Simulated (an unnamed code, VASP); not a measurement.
# H18C11O9 (amorphous polycarbonate of ethylene at 300 K) in two plane-wave programs, part 2 of 2

Wanted: the spread between two codes on one cell, functional and k mesh. Of the first pair: The structure shown is the start of the unnamed-code relaxation below; VASP solves that cell, so the two are compared at the walk's first step.

VASP 6.6.1 and the unnamed code.

So far. Step 3 (VASP: single point, LDA, start cell, pair 1): The run ends at a pressure of -1.29 GPa, with forces up to 5.3 eV/Å.

## Step 4: Side by side

Known differences besides the potentials themselves: the two LDA forms differ slightly; fixed occupations in the unnamed code, narrow Gaussian smearing in VASP; the cutoff is 420 eV in the unnamed code and 520 eV in VASP (PREC = Accurate, projectors in real space); VASP's log shows a relativistic correction to its local exchange, the unnamed code's none. Total energies have different zeros and are not compared.

Forces on 10 of the 152 atoms, those with the largest forces and the largest differences (eV/Å; atoms numbered as in POSCAR):

```tsv
atom	unnamed code x, y, z	VASP x, y, z
C15	-1.172, 3.247, -0.805	-1.235, 3.186, -0.943
C25	-0.652, 0.520, -3.361	-0.817, 0.569, -3.382
C33	0.905, 3.762, 3.655	0.908, 3.732, 3.633
C37	-2.118, -2.412, -0.534	-2.258, -2.553, -0.564
O45	-1.094, -1.962, -2.594	-1.047, -1.942, -2.750
O52	-0.219, 0.249, -0.264	-0.730, 0.608, -0.147
O64	0.510, -0.757, -0.470	0.195, -1.121, -0.848
O67	-0.987, 0.528, -3.821	-0.958, 0.438, -3.421
O70	0.014, 0.747, -0.575	0.062, 1.244, -0.270
H133	1.925, -1.003, -3.135	1.927, -1.002, -3.139
```

The forces differ by 119 meV/Å r.m.s., which is 11.3 % of the r.m.s. force of 1.056 eV/Å (both taken over all components).

## Step 5: unnamed code: relaxation, LDA

This run makes the geometry at which the two programs are then compared. The cell compared in this pair holds 1328.25 Å³, against 1524.57 Å³ for the pair before.

The structure compared here is the end of the unnamed-code relaxation.

This is the run of step 2 again, met here at its other cell.

## Step 6: VASP: single point, LDA, relaxed cell, pair 2

The same cell, functional (in two slightly different forms) and mesh now go to VASP, with its own data sets.

Contents of INCAR:

```
SYSTEM = H18C11O9
PREC = Accurate
ENCUT = 600
EDIFF = 1E-06
NELM = 120
ISMEAR = 0
SIGMA = 0.01
LREAL = Auto
ALGO = Normal
GGA = PW92
NBANDS = 338
LORBIT = 11
LWAVE = .FALSE.
LCHARG = .FALSE.
ISIF = 2
LASPH = .TRUE.
GGA_COMPAT = .FALSE.
EFERMI = MIDGAP
```

Contents of POSCAR:

```
H18C11O9
1.0
   10.9554860000      0.1101480000     -0.1760160000
    0.1101480000     10.7516890000      0.1197850000
   -0.1760160000      0.1197850000     11.2817680000
C O H
44 36 72
Direct
    0.0862400000      0.5358600000      0.8684500000
    0.0152400000      0.3686400000      0.7609600000
    0.9400300000      0.2232700000      0.6284800000
    0.9648700000      0.1809700000      0.5073200000
    0.0985100000      0.0464600000      0.4169000000
    0.2468000000      0.9237800000      0.3314400000
    0.2792900000      0.0084200000      0.2312900000
    0.3734200000      0.1890200000      0.2959500000
    0.4927200000      0.3588100000      0.3538400000
    0.6100500000      0.3668300000      0.4251400000
    0.7220300000      0.3746300000      0.3510900000
    0.3441000000      0.7392500000      0.5827000000
    0.3634700000      0.7587900000      0.7880600000
    0.3417200000      0.7816000000      0.9929900000
    0.4067300000      0.6907800000      0.0771500000
    0.5074500000      0.7061500000      0.2597700000
    0.6051400000      0.7327400000      0.4412900000
    0.7308900000      0.7622700000      0.4022300000
    0.7288600000      0.9801500000      0.3574100000
    0.6624900000      0.0420900000      0.1669100000
    0.5872300000      0.9910600000      0.0673200000
    0.6448700000      0.8790100000      0.0118200000
    0.7149700000      0.9321500000      0.7161700000
    0.5446600000      0.0476000000      0.6537900000
    0.3789900000      0.1744100000      0.5976700000
    0.3176800000      0.2921700000      0.6324400000
    0.4480400000      0.4447900000      0.7060700000
    0.6050000000      0.5797700000      0.7570200000
    0.7243800000      0.5121000000      0.7780200000
    0.8661900000      0.5973200000      0.6514100000
[... 116 atom lines left out ...]
    0.9761800000      0.0299200000      0.8910000000
    0.1137500000      0.8010000000      0.8022800000
    0.0049400000      0.8927200000      0.7197800000
    0.2536800000      0.9837900000      0.8195200000
    0.2163600000      0.9542200000      0.6676700000
    0.1443800000      0.0793700000      0.7389000000
```

Contents of KPOINTS:

```
Automatic mesh
0
Gamma
1 1 1
0 0 0
```

Potentials, in the order of the species: C, O and H (LDA family, release 64).

The run is started by

```sh
> export OMP_NUM_THREADS=3
> mpirun -np 1 vasp_gam
```

Numbers of over 12 decimals in the logs are rounded to 6 here.

What it wrote:

```text
[banner, memory and clock lines left out]
running    1 mpi-ranks, on    1 nodes
[...]
Offloading initialized ...    1 GPUs detected
[...]
[... a notice as in an earlier step ...]

 LDA part: xc-table for (Slater(with rela. corr.)+PW92), standard interpolation
 POSCAR, INCAR and KPOINTS ok, starting setup
[...]
entering main loop
       N       E                     dE             d eps       ncg     rms          rms(c)
DAV:   1     0.377016474114E+04    0.37702E+04   -0.28406E+05   684   0.149E+03
DAV:   2    -0.667078171043E+03   -0.44372E+04   -0.41916E+04   846   0.337E+02
DAV:   3    -0.104741673496E+04   -0.38034E+03   -0.37661E+03   840   0.101E+02
DAV:   4    -0.105556685614E+04   -0.81501E+01   -0.81144E+01   840   0.160E+01
[...]
DAV:  16    -0.976740856018E+03    0.22974E-04   -0.22745E-05   864   0.263E-02    0.700E-03
DAV:  17    -0.976740852234E+03    0.37840E-05   -0.28894E-05   840   0.173E-02    0.479E-03
DAV:  18    -0.976740852206E+03    0.28227E-07   -0.76671E-06   824   0.666E-03
   1 F= -.97674085E+03 E0= -.97674085E+03  d E =0.000000E+00
```

OUTCAR, selected parts (step 6):

```text
  FREE ENERGIE OF THE ION-ELECTRON SYSTEM (eV)
  ---------------------------------------------------
  free  energy   TOTEN  =      -976.7408522056 eV

  energy  without entropy=     -976.7408522056  energy(sigma->0) =     -976.74085221
```

The run ends at a pressure of 0.49 GPa, with forces up to 0.55 eV/Å.

## Step 7: Comparison

What differs besides the data sets and the points named for the pairs above, as far as they apply: the cutoff is 420 eV in the unnamed code and 600 eV in VASP (PREC = Accurate, projectors in real space). Total energies have different zeros and are not compared.

Both answers:

```tsv
quantity	unnamed code	VASP	difference
pressure (GPa)	-0.02	0.49	-0.50
gap on the k mesh (eV)	5.764	5.753	+0.011
```

Forces on 7 of the 152 atoms, those with the largest forces and the largest differences (eV/Å; atoms numbered as in POSCAR):

```tsv
atom	unnamed code x, y, z	VASP x, y, z
O49	-0.007, 0.007, 0.002	-0.344, -0.058, -0.416
O55	0.001, 0.003, 0.000	0.415, 0.355, -0.030
O58	0.001, 0.004, -0.004	0.312, -0.433, -0.103
O61	-0.003, -0.007, 0.005	0.053, 0.499, 0.160
O67	0.002, 0.006, -0.006	-0.122, -0.080, 0.512
O76	-0.001, 0.010, -0.004	0.212, -0.485, -0.050
O79	0.003, 0.003, 0.002	0.468, -0.032, 0.229
```

The forces differ by 113 meV/Å r.m.s., where the r.m.s. force is 0.005 eV/Å in the unnamed code and 0.112 eV/Å in VASP: the atoms lie near their places of rest in the unnamed code, so a percentage would say little (all taken over all components). A gap on the mesh is an upper bound, since the band edges may lie between its points.

## Step 8: Summary of results

```json
{"r.m.s. force difference (single point, LDA, start cell, pair 1)": "11 % of the r.m.s. force", "r.m.s. force difference (single point, LDA, relaxed cell, pair 2)": "113 meV/Å", "difference in pressure (single point, LDA, relaxed cell, pair 2)": "-0.50 GPa"}
```

What this shows: The r.m.s. force difference is 113 meV/Å (single point, LDA, relaxed cell, pair 2), beyond the 12 meV/Å picked in this series as the mark of a large difference. What causes the difference of the single point, LDA, start cell, pair 1 pair stays open here. What causes the difference of the single point, LDA, relaxed cell, pair 2 pair stays open here. Such differences can come from data sets, numerical settings and the points named under the comparisons, not from the functional's error against experiment.

[Lines on the potential files, build, host, timing and source positions are cut from VASP's logs without a mark.]

[Logs are printed without paths, hosts, clocks, repeated set-up lines and the standing remarks that a program may print on its own settings, such as how far it seeks lower states.]

[Hosts, paths, dates, database ids (printed as entryN), source tags and the programs' standing remarks are cut or masked in the printed files.]

[VASP runs that did not converge can be left out without a line of their own.]
